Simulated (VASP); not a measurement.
# La2Au (P6/mmm) in VASP: further runs

Runs on La2Au. Level: PBE. Tasks: single point, relaxation of cell and atoms.

Program: VASP 6.6.1. These are calculated values, not measurements. Logs are shortened: lines on timing, memory, paths and dates and some standing lists are left out, and cuts for length are marked.

## Step 1: The cell of the first run

The structure is hexagonal, space group P6/mmm (No. 191). The conventional cell has a = 5.313 Å, b = 5.313 Å, c = 3.249 Å, α = 90.00°, β = 90.00°, γ = 120.00°. La (site symmetry -6m2) has 5 La at 3.07 to 3.25 Å and 6 Au at 3.47 Å within 4.0 Å. Au (site symmetry 6/mmm) has 2 Au at 3.25 Å and 12 La at 3.47 Å within 4.3 Å.

The cell was generated, and may not be a known phase.

## Step 2: Single point, PBE

INCAR

```
SYSTEM = La2Au
PREC = Accurate
ENCUT = 500
EDIFF = 1E-6
ISMEAR = 0
SIGMA = 0.1
LREAL = .FALSE.
LASPH = .TRUE.
NELM = 200
ALGO = Normal
ISIF = 2
LWAVE = .FALSE.
LCHARG = .FALSE.
GGA = PE
NBANDS = 24
GGA_COMPAT = .FALSE.
LMAXMIX = 6
```

KPOINTS

```
Automatic mesh
0
G
  6 6 6
  0 0 0
```

POSCAR

```
La2Au
1.0
    5.3126432784      0.0000000000      0.0000000000
   -2.6563216392      4.6008840403      0.0000000000
    0.0000000000      0.0000000000      3.2487475675
La Au
2 1
Direct
    0.3333333333      0.6666666667      0.5000000000
    0.6666666667      0.3333333333      0.5000000000
    0.0000000000      0.0000000000      0.0000000000
```

Potentials or basis: VASP PAW PBE potentials, release 64 (La, Au).

The run is started by

```
$ cat potpaw_PBE.64/La/POTCAR potpaw_PBE.64/Au/POTCAR > POTCAR
$ mpirun -np 1 vasp_std > vasp.out
```

OUTCAR:

```text
SYSTEM = La2Au
   PREC = Accurate
   ENCUT = 500
   EDIFF = 1E-6
   ISMEAR = 0
   LREAL = .FALSE.
   LASPH = .TRUE.
   NELM = 200
   ISIF = 2
   GGA = PE

 ion  position               nearest neighbor table
   1  0.333  0.667  0.500-   2 3.07   2 3.07   2 3.07   3 3.47   3 3.47   3 3.47   3 3.47   3 3.47
                             3 3.47
   2  0.667  0.333  0.500-   1 3.07   1 3.07   1 3.07   3 3.47   3 3.47   3 3.47   3 3.47   3 3.47
                             3 3.47
   3  0.000  0.000  0.000-   1 3.47   2 3.47   1 3.47   2 3.47   1 3.47   1 3.47   2 3.47   2 3.47
                             2 3.47   2 3.47   1 3.47   1 3.47

  LATTYP: Found a hexagonal cell.
 ALAT       =     5.3126432784
 C/A-ratio  =     0.6115124614

  Lattice vectors:

 A1 = (   5.3126432784,   0.0000000000,   0.0000000000)
 A2 = (  -2.6563216392,   4.6008840403,   0.0000000000)
 A3 = (   0.0000000000,   0.0000000000,   3.2487475675)

Analysis of symmetry for initial positions (statically):
=====================================================================
 Subroutine PRICEL returns:
 Original cell was already a primitive cell.

 Routine SETGRP: Setting up the symmetry group for a
 hexagonal supercell.

 Subroutine GETGRP returns: Found 24 space group operations
 (whereof 24 operations were pure point group operations)
 out of a pool of 24 trial point group operations.

The static configuration has the point symmetry D_6h.

Analysis of symmetry for dynamics (positions and initial velocities):
=====================================================================
 Subroutine PRICEL returns:
 Original cell was already a primitive cell.

 Routine SETGRP: Setting up the symmetry group for a
 hexagonal supercell.

 Subroutine GETGRP returns: Found 24 space group operations
 (whereof 24 operations were pure point group operations)
 out of a pool of 24 trial point group operations.

The dynamic configuration has the point symmetry D_6h.

 Subroutine INISYM returns: Found 24 space group operations
 (whereof 24 operations are pure point group operations),
 and found     1 'primitive' translations

----------------------------------------------------------------------------------------

                                     Primitive cell

  volume of cell :      79.4087

  direct lattice vectors                    reciprocal lattice vectors
     5.312643278  0.000000000  0.000000000     0.188230218  0.108674767  0.000000000
    -2.656321639  4.600884040  0.000000000     0.000000000  0.217349534  0.000000000
     0.000000000  0.000000000  3.248747568     0.000000000  0.000000000  0.307810927

  length of vectors
     5.312643278  5.312643278  3.248747568     0.217349534  0.217349534  0.307810927

  position of ions in fractional coordinates (direct lattice)
     0.333333333  0.666666667  0.500000000
     0.666666667  0.333333333  0.500000000
     0.000000000  0.000000000  0.000000000

  ion indices of the primitive-cell ions
   primitive index   ion index
                 1           1
                 2           2
                 3           3

----------------------------------------------------------------------------------------

 KPOINTS: Automatic mesh

Automatic generation of k-mesh.
 Grid dimensions read from file:
 generate k-points for:    6    6    6

 Generating k-lattice:

  Cartesian coordinates                     Fractional coordinates (reciprocal lattice)
     0.031371703  0.018112461  0.000000000     0.166666667  0.000000000  0.000000000
     0.000000000  0.036224922  0.000000000     0.000000000  0.166666667  0.000000000
     0.000000000  0.000000000  0.051301821     0.000000000  0.000000000  0.166666667

  Length of vectors
     0.036224922  0.036224922  0.051301821

  Shift w.r.t. Gamma in fractional coordinates (k-lattice)
     0.000000000  0.000000000  0.000000000

 Subroutine IBZKPT returns following result:
 ===========================================

 Found     28 irreducible k-points:

 Following reciprocal coordinates:
            Coordinates               Weight
  0.000000  0.000000  0.000000      1.000000
  0.166667  0.000000  0.000000      6.000000
  0.333333 -0.000000  0.000000      6.000000
  0.500000  0.000000  0.000000      3.000000
  0.166667  0.166667  0.000000      6.000000
  0.333333  0.166667  0.000000     12.000000
[... 16 lines left out ...]
  0.166667  0.000000  0.500000      6.000000
  0.333333 -0.000000  0.500000      6.000000
 [... further k-points ...]
   k-points           NKPTS =     28   k-points in BZ     NKDIM =     28   number of bands    NBANDS=     24
   number of dos      NEDOS =    301   number of ions     NIONS =      3
   total plane-waves  NPLWV =  38400
   dimension x,y,z NGX =    40 NGY =   40 NGZ =   24
   dimension x,y,z NGXF=    80 NGYF=   80 NGZF=   48
   ions per type =               2   1
   NGX,Y,Z   is equivalent  to a cutoff of  12.52, 12.52, 12.28 a.u.
   NGXF,Y,Z  is equivalent  to a cutoff of  25.03, 25.03, 24.56 a.u.
 SYSTEM =  La2Au
   PREC   = accura    normal or accurate (medium, high low for compatibility)
   ISTART =      0    job   : 0-new  1-cont  2-samecut
   ICHARG =      2    charge: 1-file 2-atom 10-const
   ISPIN  =      1    spin polarized calculation?
   LNONCOLLINEAR =      F non collinear calculations
   LSORBIT =      F    spin-orbit coupling
   LASPH  =      T    aspherical Exc in radial PAW
   ENCUT  =  500.0 eV  36.75 Ry    6.06 a.u.   9.69  9.69  5.92*2*pi/ulx,y,z
   NELM   =    200;   NELMIN=  2; NELMDL= -5     # of ELM steps
   EDIFF  = 0.1E-05   stopping-criterion for ELM
   LREAL  =      F    real-space projection
   EDIFFG = 0.1E-04   stopping-criterion for IOM
   NSW    =      0    number of steps for IOM
   IBRION =     -1    ionic relax: 0-MD 1-quasi-New 2-CG
   NFREE  =      0    steps in history (QN), initial steepest desc. (CG)
   ISIF   =      2    stress and relaxation
   ISYM   =      2    0-nonsym 1-usesym 2-fastsym
   POTIM  = 0.5000    time-step for ionic-motion
   TEBEG  =    0.0;   TEEND  =   0.0 temperature during run
   PSTRESS=    0.0 pullay stress
   NELECT =      33.0000    total number of electrons
   NUPDOWN=      -1.0000    fix difference up-down
   EMIN   =  10.00;   EMAX   =-10.00  energy-range for DOS
   EFERMI =   0.00;   METHOD = LEGACY
   ISMEAR =     0;   SIGMA  =   0.10  broadening in eV -4-tet -1-fermi 0-gaus
   EFERMI_NEDOS =   21; number of points for ismear=-14 and -15
   IALGO  =     38    algorithm
   IMIX   =      4    mixing-type and parameters
     AMIX     =   0.40;   BMIX     =  1.00
     AMIX_MAG =   1.60;   BMIX_MAG =  1.00
  volume/ion in A,a.u.               =      26.47       178.63
  Fermi-wavevector in a.u.,A,eV,Ry     =   1.221678  2.308637 20.306665  1.492498
  Thomas-Fermi vector in A             =   2.356852
   LORBIT       =      0    0 simple, 1 ext, 2 COOP (PROOUT), +10 PAW based schemes
   GGA     = PE    functional components
   LHFCALC =     F    Hartree Fock is set to
   AEXX    =    0.0000 exact exchange contribution
   IVDW    =     0    specifies the selected vdW correction
   LEPSILON=     F    determine dielectric tensor
   LRPA    =     F    only Hartree local field effects (RPA)
 non-spin polarized calculation
 Gauss-broadening in eV      SIGMA  =   0.10
  energy-cutoff  :      500.00
  volume of cell :       79.41
 maximum number of plane-waves:      2040
 NGX is ok and might be reduce to    40
   NGX = 19   NGY = 19   NGZ = 11

 number of electron      32.9999999 magnetization

 Free energy of the ion-electron system (eV)
  ---------------------------------------------------
  ext. energy  EPLUGINS =         0.00000000
  ---------------------------------------------------
  free energy    TOTEN  =       -13.63433787 eV

  energy without entropy =      -13.62151845  energy(sigma->0) =      -13.62792816

 E-fermi :   9.5045     XC(G=0): -10.8194

 val. band max:        9.4713031734   @ k =   0.0000   0.0000   0.1667
 cond. band min:       9.5062664815   @ k =   0.5000   0.0000   0.0000
 fundamental gap:      0.0349633081
 Fermi energy:         9.5045179450

 k-point     1 :       0.0000    0.0000    0.0000
  band No.  band energies     occupation
      1     -23.6948      2.00000
      2     -22.9249      2.00000
      3      -8.2847      2.00000
      4      -8.2847      2.00000
      5      -6.2234      2.00000
      6      -6.2234      2.00000
[... 16 lines left out ...]
     23      11.5529      0.00000
     24      11.5537      0.00000

 k-point     2 :       0.1667    0.0000    0.0000
  band No.  band energies     occupation
      1     -23.6528      2.00000
      2     -22.9745      2.00000
      3      -8.3346      2.00000
      4      -8.1878      2.00000
      5      -6.3253      2.00000
      6      -6.1430      2.00000
[... 16 lines left out ...]
     23      11.5471      0.00000
     24      11.5787      0.00000

 k-point     3 :       0.3333   -0.0000    0.0000
  band No.  band energies     occupation
      1     -23.5427      2.00000
      2     -23.0998      2.00000
      3      -8.4252      2.00000
      4      -7.9743      2.00000
      5      -6.5361      2.00000
      6      -6.0379      2.00000
[... 16 lines left out ...]
     23      11.4324      0.00000
     24      11.5370      0.00000
[... 514 lines left out ...]
 k-point    23 :       0.1667    0.0000    0.5000
  band No.  band energies     occupation
      1     -23.3537      2.00000
      2     -22.6910      2.00000
      3      -8.3942      2.00000
      4      -7.9921      2.00000
      5      -7.8494      2.00000
      6      -7.6485      2.00000
[... 16 lines left out ...]
     23      11.4957      0.00000
     24      11.6288      0.00000

 k-point    24 :       0.3333   -0.0000    0.5000
  band No.  band energies     occupation
      1     -23.2465      2.00000
      2     -22.8133      2.00000
      3      -8.2671      2.00000
      4      -8.0850      2.00000
      5      -7.7865      2.00000
      6      -7.6302      2.00000
[... 16 lines left out ...]
     23      11.3608      0.00000
     24      11.7066      0.00000

 [... further k-points ...]

------------------------ aborting loop because EDIFF is reached ----------------------------------------

  FORCE on cell =-STRESS in cart. coord.  units (eV):
  Direction    XX          YY          ZZ          XY          YZ          ZX
  --------------------------------------------------------------------------------------
  -------------------------------------------------------------------------------------
  Total       -0.0688235     -0.0688235     -0.0113788      0.0000000     -0.0000000      0.0000000
  in kB       -1.3886063     -1.3886063     -0.2295834      0.0000000     -0.0000000      0.0000000
  external PRESSURE =      -1.0022654 kB  Pullay stress =       0.0000000 kB

 VOLUME and BASIS-vectors are now :
 -----------------------------------------------------------------------------
  energy-cutoff  :      500.00
  volume of cell :       79.41
      direct lattice vectors                 reciprocal lattice vectors
     5.312643278  0.000000000  0.000000000     0.188230218  0.108674767  0.000000000
    -2.656321639  4.600884040  0.000000000     0.000000000  0.217349534  0.000000000
     0.000000000  0.000000000  3.248747568     0.000000000  0.000000000  0.307810927

 POSITION                                       TOTAL-FORCE (eV/Angst)
 -----------------------------------------------------------------------------------
     -0.00000      3.06726      1.62437         0.000000      0.000000      0.000000
      2.65632      1.53363      1.62437        -0.000000      0.000000     -0.000000
      0.00000      0.00000      0.00000        -0.000000      0.000000      0.000000
 -----------------------------------------------------------------------------------
    total drift:                                0.000000     -0.000000      0.000000

  FREE ENERGIE OF THE ION-ELECTRON SYSTEM (eV)
  ---------------------------------------------------
  free  energy   TOTEN  =       -13.6343378686 eV

  energy  without entropy=      -13.6215184532  energy(sigma->0) =      -13.62792816
```

Run time: 1.9 min. Hardware: 1 thread of Intel Xeon (Emerald Rapids), shared host; peak memory 0.23 GiB.

What came out:

| Item | Value |
| --- | --- |
| Free energy | -13.6343 eV |
| Pressure | -0.1 GPa |
| Band gap on the k mesh | zero (an odd number of electrons rules out a gap without spin polarisation) |

Levels at points of the mesh, in eV from the Fermi level:
```tsv
k point	band 13	band 14	band 15	band 16	band 17	band 18	band 19	band 20	band 21	band 22
(0.00, 0.00, 0.00)	-3.49	-3.49	-1.01	-0.19	-0.19	0.74	1.35	1.49	1.57	1.57
(0.50, 0.00, 0.00)	-3.51	-3.44	-1.58	-0.95	0.00	0.01	0.81	1.34	1.71	1.72
(0.00, 0.00, 0.50)	-3.50	-1.25	-0.67	-0.67	-0.66	0.09	0.09	1.43	1.60	2.02
(0.50, 0.00, 0.50)	-3.87	-2.45	-1.72	-1.02	-0.07	0.89	1.34	1.60	1.62	1.71
```

Caveat: spin-orbit coupling is left out, which moves the levels of the heavy elements.

## Step 3: Relaxation of cell and atoms, PBE

This run uses another cell than the first one, of 26.30 Å³/atom.

INCAR

```
ALGO = Normal ; EDIFF = 1E-7
EDIFFG = -0.04 ; ENCUT = 500
GGA = PE ; GGA_COMPAT = False
IBRION = 2 ; ISIF = 3
ISMEAR = 0 ; LASPH = True
LCHARG = False ; LMAXMIX = 6
LREAL = False ; LWAVE = False
NELM = 200 ; NELMIN = 4
NSW = 90 ; PREC = Accurate
SIGMA = 0.1
```

KPOINTS

```
k-points
0
Gamma
  6 6 6
```

POSCAR

```
La2Au
1.0
    5.2666981599      0.0000000000      0.0000000000
   -2.6333490799      4.5610944005      0.0000000000
    0.0000000000      0.0000000000      3.2847026095
La Au
2 1
Direct
    0.3333333333      0.6666666667      0.5000000000
    0.6666666667      0.3333333333      0.5000000000
    0.0000000000      0.0000000000      0.0000000000
```

Potentials or basis: VASP PAW PBE potentials, release 64 (La, Au).

The run is started by

```
$ cat potpaw_PBE.64/La/POTCAR potpaw_PBE.64/Au/POTCAR > POTCAR
$ mpirun -np 1 vasp_std > vasp.out
```

Run time: 4.7 min. Hardware: 1 thread of Intel Xeon (Emerald Rapids), shared host; peak memory 0.23 GiB.

It converged, with:

```
Free energy                           : -13.6341 eV
Relaxed volume                        : 26.49 Å³/atom
Relaxed cell                          : a = 5.305 Å, b = 5.305 Å, c = 3.260 Å, α = 90.00°, β = 90.00°, γ = 120.00°
Space group after relaxing (to 0.1 Å) : P6/mmm (No. 191)
Energy gained by relaxing             : 1.3 meV/atom
Ionic steps                           : 4
Pressure after relaxing               : -0.1 GPa
Band gap on the k mesh                : zero (an odd number of electrons rules out a gap without spin polarisation)
```

Stress tensor (GPa, compression positive):
```
-0.04  0.00  0.00
 0.00 -0.04  0.00
 0.00  0.00 -0.21
```

The path:
| step | energy change (eV) | largest force (eV/Å) | pressure (GPa) | volume (Å³) |
| --- | --- | --- | --- | --- |
| 1 | 0.0000 | 0.0000 | 0.45 | 78.90 |
| 2 | -0.0028 | 0.0000 | -0.27 | 79.76 |
| 3 | -0.0028 | 0.0000 | -0.26 | 79.75 |
| 4 | -0.0038 | 0.0000 | -0.10 | 79.46 |

Final structure:
```
La Au
1.0
     5.30502    0.00000    0.00000
    -2.65251    4.59428    0.00000
     0.00000    0.00000    3.26006
La Au
2 1
Direct
  0.33333 0.66667 0.50000
  0.66667 0.33333 0.50000
  0.00000 0.00000 0.00000
```

Levels at points of the mesh, in eV from the Fermi level:
| k point | band 13 | band 14 | band 15 | band 16 | band 17 | band 18 | band 19 | band 20 |
| --- | --- | --- | --- | --- | --- | --- | --- | --- |
| (0.00, 0.00, 0.00) | -3.51 | -3.51 | -1.00 | -0.18 | -0.18 | 0.77 | 1.35 | 1.49 |
| (0.50, 0.00, 0.00) | -3.53 | -3.45 | -1.59 | -0.95 | 0.02 | 0.04 | 0.81 | 1.34 |
| (0.00, 0.00, 0.50) | -3.51 | -1.27 | -0.70 | -0.65 | -0.65 | 0.10 | 0.10 | 1.42 |
| (0.50, 0.00, 0.50) | -3.87 | -2.44 | -1.75 | -1.05 | -0.05 | 0.88 | 1.35 | 1.59 |

Caveat: spin-orbit coupling is left out, which moves the levels of the heavy elements.

The gap in the log of VASP goes by the Fermi energy; the results here count the filled bands.